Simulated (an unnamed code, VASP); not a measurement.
## AlAs: VASP beside the unnamed code

Aim: how closely do two programs agree when they are given the same cell, functional and k mesh? The cell is taken from a series of runs on this material, whose earlier steps may have relaxed, scaled, displaced or heated it; both programs get it as it stands.

Main program and level: unnamed code; plane waves, with VASP 6.6.1 beside it; HSE06.

## 1. Set-up

Symmetry: F-43m, No. 216, cubic system. Conventional cell: a = 5.559 Å, b = 5.559 Å, c = 5.559 Å, α = 90.00°, β = 90.00°, γ = 90.00°. Nearest to As lie 4 Al at 2.41 Å. Nearest to Al lie 4 As at 2.41 Å. Farther neighbours are not listed.

Coordinates:

```cif
data_structure
_symmetry_space_group_name_H-M 'P 1'
_symmetry_Int_Tables_number 1
_cell_length_a 3.9305
_cell_length_b 3.9305
_cell_length_c 3.9305
_cell_angle_alpha 60.000
_cell_angle_beta 60.000
_cell_angle_gamma 60.000
_cell_volume 42.94
loop_
_atom_site_label
_atom_site_type_symbol
_atom_site_fract_x
_atom_site_fract_y
_atom_site_fract_z
_atom_site_occupancy
As1 As 0.75000 0.75000 0.75000 1
Al2 Al 0.00000 0.00000 0.00000 1
```

## 2. The unnamed code: single point, HSE06

The unnamed code runs on its PAW soft_1 files.

With cell and atoms fixed, the geometry can't cause a difference; cores, projectors, grids and the points listed under the comparison can.

Input file input.yaml:

```yaml
crystal:
  lattice:
    - [0.0, 2.7793144992, 2.7793144992]
    - [2.7793144992, 0.0, 2.7793144992]
    - [2.7793144992, 2.7793144992, 0.0]
  atoms:
    - { symbol: As, position: [0.75, 0.75, 0.75] }
    - { symbol: Al, position: [0.0, 0.0, 0.0] }
kpoints:
  mp_grid: { grid: [6, 6, 6] }
scf:
  occupations: { method: fermi_dirac, width: 0.02 }
hamiltonian:
  xc: hse06
  pseudopotentials: { kind: paw, paw: { folder: soft_1 } }
basis:
  ecutwfc: 600
output:
  forces: true
  stress: true
  write_density: true
  write_potential: true
  elf: true
  volumetric_format: npy
```

The run is started by

```
$ dft run input.yaml --threads 8 --pin off --max-ram 18432MiB --backend cpu --events-out ev --progress --plain --runs-dir out
```

Numbers of over 12 decimals in the logs are rounded to 6 here.

Log:

```text
Warning: output.stress: scf.convergence.dr2_threshold = 1e-7 eV (the SCF's general default) is looser than the 2e-10 eV advised for a printed stress (1e-10 eV for each atom of the cell: 2). What an SCF threshold leaves in a stress goes as its square root, and in the free energy as the threshold itself, and one threshold admits the most on a small cell: [figures from the program's tests cut] Set scf.convergence.dr2_threshold to 2e-10 eV or tighter. The threshold is an SCF's pass mark: one that does not reach it within its budget of iterations ends unconverged, or closes short of it on a stop that the run arms, and scf.convergence.dr2_threshold's page says what that costs each kind of run
Warning: output.stress: scf.exx.energy_threshold = 1e-6 eV is looser than the 2e-8 eV advised for a stress under a hybrid functional (1e-8 eV for each atom of the cell: 2). Every SCF of the exchange loop can meet its threshold on dr2 while the loop round them stops early: no threshold on dr2 bounds what that leaves in the stress. Set scf.exx.energy_threshold to 2e-8 eV or tighter. The threshold is the loop's pass mark: a loop that does not reach it within its budget of cycles ends unconverged, and scf.exx.energy_threshold's page has the law
Engine: dft, aarch64-unknown-linux-gnu
Pseudopotentials: kind: paw
Pseudopotential: As, paw, valence charge 15, recommended cutoff 420 eV (normal), soft_1/As.paw
Pseudopotential: Al, paw, valence charge 3, recommended cutoff 420 eV (normal), soft_1/Al.paw
Functional definition: HSE06
  parameter a = 0.25
  parameter omega = 0.11/bohr
  exchange = pbe_x - a*pbe_x_sr(omega) + a*exact_x_sr(omega)
  correlation = pbe_c
Crystal: 2 atoms, lattice volume = 42.938 Å³
Basis set: ecut = 600 eV, 1459 PW (Γ), exchange–correlation on 64×64×64 points (8 copies of the dense FFT grid, shifted against one another)
Bands: 13, of which v1, the nominal top of the filled ones, is band 9 counted from 1 (8 counted from 0)
Symmetry: 24 space group operations
Space group: F-43m (ITA 216), of the structure as read, at distance tolerance 3.5e-5 Å
k-points: 16 of 216 (time reversal used)
Non-local potential: As, projectors of the file, l = 0: 2, l = 1: 2, l = 2: 3, l = 3: 1
Non-local potential: Al, projectors of the file, l = 0: 2, l = 1: 2, l = 2: 1
PAW form: soft (Blöchl's): semilocal exchange-correlation on the pseudo side does not see the compensation charge
PAW frozen core: As, regenerated for the run's functional, and the local potential with it (the file was generated under x = pbe(κ = 0.804, μ = 0.219515), c = pbe(β = 0.066725))
PAW frozen core: Al, regenerated for the run's functional, and the local potential with it (the file was generated under x = pbe(κ = 0.804, μ = 0.219515), c = pbe(β = 0.066725))
PAW one-centre angular grid: As, 590 points (default); XC on 64 Gauss nodes
PAW one-centre angular grid: Al, 110 points (default); XC on 64 Gauss nodes
Initial density: superposition of atomic densities (chi_scale 0.1, normalization cell, long waves kept (reshape's long-wave potential 0.00 eV rms))
Initial wavefunctions: pseudopotential atomic-orbital guess
Functional: x = pbe(κ = 0.804, μ = 0.219515), c = pbe(β = 0.066725), warm-up for x = pbe(κ = 0.804, μ = 0.219515) + 0.25 (exact − pbe) at short range (hse, ω = 0.207870 Å⁻¹), c = pbe(β = 0.066725); HSE06 as pw.x's `hse` composes it (authors' and Libxc's form: `xc: wpbeh`)
SCF iter   1: F=—  HF=-5394.654916 eV  |F-HF|=—  |Δ(HF+E_count)|=         —  Δρ=3.90e-2  dr2=7.15e-1  ethr=1.00e-1  ⟨swp⟩=5.2  Hψ=632  notcnv=0
preconditioner: auto → none  [insulator: Δε(μ)=1.720 eV  Ē_g=10.408 eV  σ=0.020 eV  W_gap=1.00  n_scr=14 (ndim 8)  ℏωp=16.0 eV  f_vac=0.000  D(μ)=0.00/eV (n_scr^D=0)]
SCF iter   2: F=—  HF=-5394.535967 eV  |F-HF|=—  |Δ(HF+E_count)|=   1.19e-1  Δρ=1.77e-2  dr2=9.93e-2  ethr=3.97e-3  ⟨swp⟩=3.4  Hψ=496  notcnv=0
iter 3 solved again at ethr=3.44e-5 eV; its pass at ethr=5.52e-4 eV (dr2=6.20e-3 eV) is discarded
SCF iter   3: F=—  HF=-5394.524652 eV  |F-HF|=—  |Δ(HF+E_count)|=   1.13e-2  Δρ=3.75e-3  dr2=6.28e-3  ethr=3.44e-5  ⟨swp⟩=3.9  Hψ=1021  notcnv=0  defer=6
SCF iter   4: F=-5394.522924 eV  HF=-5394.522939 eV  |F-HF|=1.55e-5  |Δ(HF+E_count)|=   1.71e-3  Δρ=7.97e-4  dr2=1.52e-4  ethr=3.44e-5  ⟨swp⟩=3.2  Hψ=593  notcnv=0  defer=1
SCF 1 stopped early in 4 iterations: F = -5394.522924 eV  dr2 = 1.52e-4
  greatest PAW one-centre occupation: 0.999 electrons in one spin orbital (limit 2), on the As atom at site 0 (counted from 0), in its partial waves of l = 2
Initial density: handed on by an earlier stage of this run
Initial wavefunctions: those handed on with the density
Functional: x = pbe(κ = 0.804, μ = 0.219515) + 0.25 (exact − pbe) at short range (hse, ω = 0.207870 Å⁻¹), c = pbe(β = 0.066725); HSE06 as pw.x's `hse` composes it (authors' and Libxc's form: `xc: wpbeh`)
Exchange kernel: α = 0.2500, screened, ω = 0.2079 Å⁻¹, Wigner–Seitz truncation, v(0) = 1046.5483 eV·Å³, q-mesh 6×6×6, nearest image of the exchange supercell L = 23.58 Å, pair-density grid 18×18×18, without the augmentation charges, whose exchange is taken in its separable form by FFT convolution over the k-point mesh (sized by the pseudopotential files, 27×27×27 at the most), smooth part of the exact exchange by density-matrix convolution
Frozen-core exchange: fock
SCF iter   1: F=—  HF=-5396.289930 eV  |F-HF|=—  |Δ(HF+E_count)|=         —  Δρ=4.51e-3  dr2=5.14e-3  ethr=8.45e-6  ⟨swp⟩=5.8  Hψ=920  notcnv=0
preconditioner: auto → none  [insulator: Δε(μ)=1.961 eV  Ē_g=11.577 eV  σ=0.020 eV  W_gap=1.00  n_scr=14 (ndim 8)  ℏωp=16.0 eV  f_vac=0.001  D(μ)=0.00/eV (n_scr^D=0)]
SCF iter   2: F=—  HF=-5396.283177 eV  |F-HF|=—  |Δ(HF+E_count)|=   6.75e-3  Δρ=2.35e-3  dr2=1.45e-3  ethr=8.45e-6  ⟨swp⟩=4.0  Hψ=713  notcnv=0
SCF iter   3: F=—  HF=-5396.282949 eV  |F-HF|=—  |Δ(HF+E_count)|=   2.28e-4  Δρ=4.77e-4  dr2=2.94e-4  ethr=5.44e-6  ⟨swp⟩=2.0  Hψ=409  notcnv=0
SCF iter   4: F=—  HF=-5396.286803 eV  |F-HF|=—  |Δ(HF+E_count)|=   3.85e-3  Δρ=3.89e-4  dr2=3.31e-5  ethr=1.88e-7  ⟨swp⟩=4.2  Hψ=730  notcnv=0
SCF iter   5: F=-5396.286772 eV  HF=-5396.286772 eV  |F-HF|=1.22e-7  |Δ(HF+E_count)|=   3.13e-5  Δρ=2.41e-5  dr2=1.85e-6  ethr=1.74e-7  ⟨swp⟩=3.0  Hψ=476  notcnv=0
SCF 2 stopped early in 5 iterations: F = -5396.286772 eV  dr2 = 1.85e-6
hybrid outer 1: dexx = +4.416e-3 eV, tail = 2.52e-5 eV
Exchange kernel: α = 0.2500, screened, ω = 0.2079 Å⁻¹, Wigner–Seitz truncation, v(0) = 1046.5483 eV·Å³, q-mesh 6×6×6, nearest image of the exchange supercell L = 23.58 Å, pair-density grid 18×18×18, without the augmentation charges, whose exchange is taken in its separable form by FFT convolution over the k-point mesh (sized by the pseudopotential files, 27×27×27 at the most), smooth part of the exact exchange by density-matrix convolution
Frozen-core exchange: fock
SCF iter   1: F=—  HF=-5396.287019 eV  |F-HF|=—  |Δ(HF+E_count)|=         —  Δρ=8.15e-5  dr2=1.60e-6  ethr=7.00e-7  ⟨swp⟩=4.2  Hψ=537  notcnv=0
preconditioner: auto → none  [insulator: Δε(μ)=1.984 eV  Ē_g=11.577 eV  σ=0.020 eV  W_gap=1.00  n_scr=14 (ndim 8)  ℏωp=16.0 eV  f_vac=0.003  D(μ)=0.00/eV (n_scr^D=0)]
SCF iter   2: F=—  HF=-5396.287019 eV  |F-HF|=—  |Δ(HF+E_count)|=   7.02e-8  Δρ=1.33e-5  dr2=1.72e-7  ethr=7.91e-9  ⟨swp⟩=4.0  Hψ=573  notcnv=0
SCF iter   3: F=—  HF=-5396.287020 eV  |F-HF|=—  |Δ(HF+E_count)|=   1.39e-6  Δρ=1.07e-5  dr2=3.74e-8  ethr=1.46e-10  ⟨swp⟩=4.3  Hψ=649  notcnv=0  defer=1
SCF iter   4: F=-5396.287020 eV  HF=-5396.287020 eV  |F-HF|=3.64e-12  |Δ(HF+E_count)|=   1.13e-8  Δρ=9.16e-7  dr2=3.23e-9  ethr=1.46e-10  ⟨swp⟩=3.0  Hψ=409  notcnv=0
SCF 3 converged in 4 iterations: F = -5396.287020 eV  dr2 = 3.23e-9
  Residual-converged pass: ⟨swp⟩=3.0  Hψ=436  notcnv=0  max |occ|·‖R‖ = 2.3e-6 eV (tolerance 2.4e-6 eV)  dr2=3.22e-9  dr2_onsite=1.06e-10  max |Δocc| = 0.0e0
hybrid outer 2: dexx = +1.618e-6 eV, tail = 2.12e-8 eV, Δε = 3.68e-3 eV (about 1.10e-4 eV left of the loop's levels)
hybrid SCF converged: 2 outer / 9 inner (+4 warm-up), last move |dexx| = 1.62e-6 eV, tail = 2.12e-8 eV
Stability not checked: this state was not tested for a lower state beside it, because the functional holds exact exchange (a hybrid, or Hartree-Fock), whose exchange loop this test does not read (fock_operator; see scf.lower_state_search)
Free energy (F): -5396.287020 eV
Frozen-core exchange: fock
Harris-Foulkes:  -5396.287020 eV  (|F-HF|=3.64e-12)
Internal energy: -5396.287020 eV  (E = F + TS)
E sigma→0 (E₀):  -5396.287020 eV
Fermi energy:    7.253978 eV
--- Per-component energies (eV) ---
  E_band       = -306.706360
  E_kinetic    = 122.220568
  E_local      = -2336.971241  (includes V_loc(G=0)·N_el)
  E_nonlocal   = -384.744743
  E_hartree    = 1279.321994
  E_xc         = -88.987467
  E_vxc        = -84.590810  (∫ρ·V_xc dr)
  E_exx        = -65.132797  (= α·E_x^exact, valence–valence)
  E_paw        = -2438.083862  (= ΣΔE_a)
  E_vpaw       = -50.999422  (= ΣTr[D̂ρ^β])
  E_aug_tail   = 0.000015  (compensation charges beyond the density's cutoff)
  E_ewald      = -1483.104407
  E_core_change = -0.805085  (= ΣΔE_core)
  E_smearing   = -0.000000  (= −TS)
  E_closure    = 0.000003  (closes the sum)
  Σ components = -5396.287020   (vs F -5396.287020, Δ=0.00e0)
--- Forces (eV/Å), atoms counted from 1 ---
  atom   1  As     0.00000000     0.00000000    -0.00000000
  atom   2  Al    -0.00000000     0.00000000     0.00000000
  max |Σ_I F_I| component: 1.67e-16 eV/Å
--- Stress (GPa, compression-positive) ---
        5.722114      -0.000000       0.000000
       -0.000000       5.722114       0.000000
       -0.000000       0.000000       5.722114
  P = ⅓ Tr σ = 5.7221 GPa (57.221 kbar)
--- Band table (eV; the first three rows and the last of 16) ---
  k-point 0: bands = [... 5 lower, -7.1288, 6.2618, 6.2618, 6.2618, 9.6964, 11.5327]
  k-point 1: bands = [... 5 lower, -6.8081, 4.0144, 5.9668, 5.9668, 10.2604, 12.0197]
  k-point 2: bands = [... 5 lower, -5.9836, 1.1921, 5.5096, 5.5096, 9.6803, 12.0936]
  k-point 15: bands = [... 5 lower, -4.6740, 0.3981, 2.8687, 3.1758, 10.1648, 11.3094]
  guard bands above this table: 2 of the run's 13 bands. The solve was not asked for them (output.publish_guard_bands: true or output.eigenvalues: true publishes all)
```

Together with a second run for the bands (not shown), it took 3 min on 8 threads of Arm Neoverse V2, shared host.

Reading the cycles: dr2 is the Hartree energy of the density residual (eV), the measure of convergence; HF is the Harris–Foulkes estimate of the energy, which meets the free energy F at convergence.

The run ends at a pressure of 5.72 GPa.

(Part 1 of 2 ends here.)

[Lines on the potential files, build, host, timing and source positions are cut from VASP's logs without a mark.]

[Logs are printed without paths, hosts, clocks, repeated set-up lines and the standing remarks that a program may print on its own settings, such as how far it seeks lower states.]

[Hosts, paths, dates, database ids (printed as entryN), source tags and the programs' standing remarks are cut or masked in the printed files.]

[VASP runs that did not converge can be left out without a line of their own.]
